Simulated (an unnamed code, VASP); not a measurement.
# Cross-check of WS2 (2H-WS2 bilayer, 2H (AA')) between VASP and the unnamed code, part 2 of 2

One calculation is typed for both programs; each brings its own data sets. How far apart do they land? The cell is taken from a series of runs on this material, whose earlier steps may have relaxed, scaled, displaced or heated it; both programs get it as it stands.

VASP 6.6.1 and the unnamed code.

So far: Starting point; the unnamed code: single point, r2SCAN with D4; VASP: single point, r2SCAN with D4.

**3. VASP: single point, r2SCAN with D4 (continued)**

Level of this step: r2SCAN with D4, no spin polarisation; plane waves and PAW (S, W) (VASP).

Numbers of over 12 decimals in the logs are rounded to 6 here.

From OUTCAR (step 3):

```text
ion  position               nearest neighbor table
   1  0.333  0.667  0.328-   5 2.41   5 2.41   5 2.41
   2  0.333  0.667  0.442-   5 2.41   5 2.41   5 2.41
   3  1.000  0.000  0.558-   6 2.41   6 2.41   6 2.41
   4  1.000  0.000  0.672-   6 2.41   6 2.41   6 2.41
   5  1.000  0.000  0.385-   2 2.41   2 2.41   2 2.41   1 2.41   1 2.41   1 2.41
   6  0.333  0.667  0.615-   3 2.41   3 2.41   3 2.41   4 2.41   4 2.41   4 2.41

  LATTYP: Found a hexagonal cell.
 ALAT       =     3.1723601210
 C/A-ratio  =     8.6388179329

 Subroutine GETGRP returns: Found 12 space group operations
 (whereof  6 operations were pure point group operations)

The static configuration has the point symmetry C_3v.
 The point group associated with its full space group is D_3d.

 Found     37 irreducible k-points:

   k-points           NKPTS =     37   k-points in BZ     NKDIM =     37   number of bands    NBANDS=     24

   dimension x,y,z NGX =    28 NGY =   28 NGZ =  216
   dimension x,y,z NGXF=    56 NGYF=   56 NGZF=  432

   ENCUT  =  580.0 eV  42.63 Ry    6.53 a.u.   6.23  6.23 53.82*2*pi/ulx,y,z

   NELECT =      36.0000    total number of electrons

 k-points in reciprocal lattice and weights: Automatic mesh
   0.00000000  0.00000000  0.00000000       0.003
   0.05555556 -0.00000000  0.00000000       0.019
   0.11111111 -0.00000000  0.00000000       0.019
   0.16666667  0.00000000  0.00000000       0.019
   0.22222222  0.00000000  0.00000000       0.019
   0.27777778 -0.00000000  0.00000000       0.019
   0.33333333 -0.00000000  0.00000000       0.019
   0.38888889 -0.00000000  0.00000000       0.019
   0.44444444  0.00000000  0.00000000       0.019
[...]
0.33333333  0.27777778  0.00000000       0.037
   0.33333333  0.33333333  0.00000000       0.006

 dipolmoment           0.000000      0.000000      0.000001 electrons x Angstroem

 average (electrostatic) potential at core
       1 -95.2529       2 -95.2439       3 -95.2439       4 -95.2529       5 -52.1221
       6 -52.1220

 E-fermi :   0.3045

 k-point     1 :       0.0000    0.0000    0.0000
  band No.  band energies     occupation
    ...
     14      -2.5920      2.00000
     15      -2.5920      2.00000
     16      -2.5850      2.00000
     17      -1.0591      2.00000
     18      -0.4433      2.00000
     19       2.2453      0.00000
     20       2.2453      0.00000
     21       2.2507      0.00000
     22       2.2507      0.00000
     23       2.3721      0.00000
    ...

 k-point     2 :       0.0556   -0.0000    0.0000
  band No.  band energies     occupation
    ...
     14      -2.6779      2.00000
     15      -2.5342      2.00000
     16      -2.2728      2.00000
     17      -1.0719      2.00000
     18      -0.5082      2.00000
     19       2.2003      0.00000
     20       2.2104      0.00000
     21       2.2778      0.00000
     22       2.2985      0.00000
     23       2.3071      0.00000
    ...

 k-point     3 :       0.1111   -0.0000    0.0000
  band No.  band energies     occupation
    ...
     14      -2.9062      2.00000
     15      -2.4707      2.00000
     16      -2.1073      2.00000
     17      -1.1326      2.00000
     18      -0.7176      2.00000
     19       1.9496      0.00000
     20       2.0608      0.00000
     21       2.1315      0.00000
     22       2.1790      0.00000
     23       2.2277      0.00000
    ...

  DFT-D4 for vdW energy calculation

  Edisp (eV):   -0.77333

  Total       0.17359     0.17359     0.61276     0.00000     0.00000     0.00000
  in kB       1.16441     1.16441     4.11024     0.00000     0.00000     0.00000
  external pressure =        2.15 kB  Pullay stress =        0.00 kB

  energy-cutoff  :      580.00
  volume of cell :      238.85
      direct lattice vectors                 reciprocal lattice vectors
     3.172360121  0.000000000  0.000000000     0.315222724  0.181993925  0.000000000
    -1.586180061  2.747344455  0.000000000     0.000000000  0.363987850  0.000000000
     0.000000000  0.000000000 27.405441503     0.000000000  0.000000000  0.036489104

 POSITION                                       TOTAL-FORCE (eV/Angst)
 -----------------------------------------------------------------------------------
     -0.00000      1.83156      9.00000        -0.000000      0.000000     -0.006479
     -0.00000      1.83156     12.12202         0.000000      0.000000      0.036646
      3.17236      0.00000     15.28342        -0.000000     -0.000000     -0.036646
      3.17236      0.00000     18.40544         0.000000     -0.000000      0.006479
      3.17236      0.00000     10.56108         0.000000     -0.000000     -0.001358
     -0.00000      1.83156     16.84436        -0.000000      0.000000      0.001358
 -----------------------------------------------------------------------------------
    total drift:                                0.000000      0.000000      0.000027

  FREE ENERGIE OF THE ION-ELECTRON SYSTEM (eV)
  ---------------------------------------------------
  free  energy   TOTEN  =      -141.0974125944 eV

  energy  without entropy=     -141.0974125847  energy(sigma->0) =     -141.09741259

 vacuum level on the upper side and lower side of the slab         5.149         5.149

 total charge
# of ion       s       p       d       tot
------------------------------------------
    1        1.351   2.390   0.000   3.741
    2        1.352   2.385   0.000   3.738
    3        1.352   2.385   0.000   3.738
    4        1.351   2.390   0.000   3.741
    5        0.545   0.720   4.250   5.515
    6        0.545   0.720   4.250   5.515
--------------------------------------------------
tot          6.496  10.992   8.500  25.987

[... 3 further parts left out ...]
```

This run has no spin polarisation, so a moment on W, if there is one, isn't seen. The data set W keeps the semicore shell frozen, which is cheaper and a little less accurate.

**4. Side by side**

Known differences besides the potentials themselves: VASP keeps PBE cores, the unnamed code makes them for the functional; the data sets hold 52 valence electrons in the unnamed code (on its PAW soft_1 files) and 36 in VASP; the cutoff is 500 eV in the unnamed code and 580 eV in VASP. Total energies have different zeros and are not compared.

Both answers:

```
              quantity  unnamed  VASP  difference
gap on the k mesh (eV)   1.539  1.550      -0.011
```

A gap on the mesh is an upper bound, since the band edges may lie between its points; neither run holds spin-orbit coupling, which can move the band edges of a compound of W. VASP's last cycles still show a density residual of 4e-02, so its state may not be settled. Where the cell holds vacuum, a pressure given here is an average over it and none of the material.

**5. Outcome**

* difference in gap on the k mesh (single point, r2SCAN with D4): -0.011 eV

In words: The difference in gap on the k mesh is -0.011 eV (single point, r2SCAN with D4), within the 0.08 eV picked in this series as the mark of a large difference. The data sets hold unlike numbers of valence electrons (52 in the unnamed code and 36 in VASP), so part of the differences may come from the potentials. Such differences can come from data sets, numerical settings and the points named under the comparisons, not from the functional's error against experiment.

Wall times of the underlying runs (WS2, 6 atoms, k-mesh 18×18×1), on shared hosts:

| program | run | level | cutoff | hardware | wall time |
| --- | --- | --- | --- | --- | --- |
| VASP | SCF | r2SCAN+D4 | 580 eV | 2 MPI ranks of AMD EPYC 9R45 (Zen 5) | not given |
| unnamed code | SCF, bands and DOS | r2SCAN-D4 | 500 eV | 4 threads of Arm Neoverse V1 | 42 s |

[Lines on the potential files, build, host, timing and source positions are cut from VASP's logs without a mark.]

[Logs are printed without paths, hosts, clocks, repeated set-up lines and the standing remarks that a program may print on its own settings, such as how far it seeks lower states.]

[Hosts, paths, dates, database ids (printed as entryN), source tags and the programs' standing remarks are cut or masked in the printed files.]

[VASP runs that did not converge can be left out without a line of their own.]
